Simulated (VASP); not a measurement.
Method: PBE GGA, VASP's PBE PAW potentials (set 64) (plane waves; VASP).

VASP input:

### POSCAR
```
PbS
1
    0.0000000000     3.0024808369     3.0024808369
    3.0024808369     0.0000000000     3.0024808369
    3.0024808369     3.0024808369     0.0000000000
Pb S
1 1
Direct
  0.0000000000   0.0000000000   0.0000000000
  0.5000000000   0.5000000000   0.5000000000
```

File KPOINTS:
```
Automatic mesh
0
Gamma
7 7 7
0 0 0
```

### INCAR
```
# general
SYSTEM =PbS
PREC   =Accurate
ENCUT  =520   # plane-wave cut-off (eV)
LREAL  =.FALSE.   # projection in real space or not
LASPH  =.TRUE.

# electronic loop
EDIFF  =1E-6
NELM   =100   # most electronic steps
ALGO   =Normal
LMAXMIX=4

# smearing
ISMEAR =0   # Gaussian
SIGMA  =0.05   # width (eV)

# functional
GGA    =PE   # PBE

# ions
IBRION =2   # conjugate gradients
NSW    =60   # most ionic steps
ISIF   =3   # ions, shape and volume
EDIFFG =-0.01   # ionic stop

# output
LWAVE  =.FALSE.
LCHARG =.FALSE.
```

POTCAR, in this order: Pb_d S (PBE.64 set). Program: vasp_std.

The resulting files:

File OSZICAR:
```
       N       E                     dE             d eps       ncg     rms          rms(c)
DAV:   1     0.156848406512E+03    0.15685E+03   -0.98451E+03   560   0.147E+03
DAV:   2     0.298050499241E+01   -0.15387E+03   -0.15014E+03   572   0.352E+02
DAV:   3    -0.898948170088E+01   -0.11970E+02   -0.11890E+02   728   0.104E+02
DAV:   4    -0.927585162178E+01   -0.28637E+00   -0.28618E+00   642   0.195E+01
DAV:   5    -0.928662418600E+01   -0.10773E-01   -0.10772E-01   802   0.332E+00    0.437E+00
DAV:   6    -0.876585458991E+01    0.52077E+00   -0.16345E+00   806   0.976E+00    0.311E+00
DAV:   7    -0.876766287076E+01   -0.18083E-02   -0.15193E-01   584   0.221E+00    0.183E+00
DAV:   8    -0.877141799633E+01   -0.37551E-02   -0.17310E-02   620   0.165E+00    0.315E-01
DAV:   9    -0.877091814960E+01    0.49985E-03   -0.35909E-03   838   0.593E-01    0.952E-02
DAV:  10    -0.877114164165E+01   -0.22349E-03   -0.39344E-04   590   0.130E-01    0.569E-02
DAV:  11    -0.877114848370E+01   -0.68420E-05   -0.60461E-05   668   0.956E-02    0.119E-02
DAV:  12    -0.877114958842E+01   -0.11047E-05   -0.40746E-06   704   0.227E-02    0.388E-03
DAV:  13    -0.877114957623E+01    0.12196E-07   -0.17965E-07   358   0.529E-03
   1 F= -.87711496E+01 E0= -.87711496E+01  d E =-.877115E+01
```

File OUTCAR:
```
------------------------ aborting loop because EDIFF is reached ----------------------------------------
  FORCE on cell =-STRESS in cart. coord.  units (eV):
  Direction    XX          YY          ZZ          XY          YZ          ZX
  --------------------------------------------------------------------------------------
  Total        0.0008966      0.0008966      0.0008966      0.0000000      0.0000000      0.0000000
  in kB        0.0265363      0.0265363      0.0265363      0.0000000      0.0000000      0.0000000
  external PRESSURE =       0.0265363 kB  Pullay stress =       0.0000000 kB
  volume of cell :       54.13
      direct lattice vectors                 reciprocal lattice vectors
     0.000000000  3.002480837  3.002480837    -0.166528956  0.166528956  0.166528956
     3.002480837  0.000000000  3.002480837     0.166528956 -0.166528956  0.166528956
     3.002480837  3.002480837  0.000000000     0.166528956  0.166528956 -0.166528956
  FREE ENERGIE OF THE ION-ELECTRON SYSTEM (eV)
  ---------------------------------------------------
  free  energy   TOTEN  =        -8.7711495762 eV

  energy  without entropy=       -8.7711495762  energy(sigma->0) =       -8.77114958

 reached required accuracy - stopping structural energy minimisation
```
(Selected blocks of OUTCAR.)

### OUTCAR
```
 val. band max:        5.0858461720   @ k =   0.4286   0.0000   0.0000

 cond. band min:       6.0914896311   @ k =   0.4286   0.0000   0.0000


 Fermi energy:         5.3739220065

 k-point     1 :       0.0000    0.0000    0.0000
  band No.  band energies     occupation
      1     -11.4252      2.00000
      2     -11.4252      2.00000
      3     -11.4252      2.00000
      4     -11.4080      2.00000
      5     -11.4080      2.00000
      6      -7.9277      2.00000
      7      -0.7590      2.00000
      8       3.3513      2.00000
      9       3.3513      2.00000
     10       3.3513      2.00000
     11      10.4469      0.00000
     12      10.4469      0.00000
     13      10.4469      0.00000
     14      12.1670      0.00000

 k-point     2 :       0.1429    0.0000    0.0000
  band No.  band energies     occupation
      1     -11.4243      2.00000
      2     -11.4220      2.00000
      3     -11.4220      2.00000
      4     -11.4085      2.00000
      5     -11.4085      2.00000
      6      -7.7649      2.00000
      7      -1.2628      2.00000
      8       3.4018      2.00000
      9       3.4018      2.00000
     10       3.7180      2.00000
     11       9.0565      0.00000
     12       9.5637      0.00000
     13       9.5637      0.00000
     14      12.0808      0.00000

 k-point     3 :       0.2857    0.0000    0.0000
  band No.  band energies     occupation
      1     -11.4282      2.00000
      2     -11.4282      2.00000
      3     -11.4226      2.00000
      4     -11.3965      2.00000
      5     -11.3965      2.00000
      6      -7.3300      2.00000
      7      -2.2982      2.00000
      8       3.5409      2.00000
      9       3.5409      2.00000
     10       4.4097      2.00000
     11       7.3191      0.00000
     12       8.2907      0.00000
     13       8.2907      0.00000
     14      12.4243      0.00000

 k-point     4 :       0.4286    0.0000    0.0000
  band No.  band energies     occupation
...
```

Unless said otherwise, spin-orbit coupling is left out, though it shifts the bands of the heavy elements here.

The compound is PbS in the rock salt structure. It was relaxed first. The start is the result of an earlier pass. The band edges in OUTCAR are those of the mesh points only: a 7 7 7 mesh centred on Gamma misses the L point (0.5 0 0), where PbS has its smallest gap, so the gap read from them is much too wide.
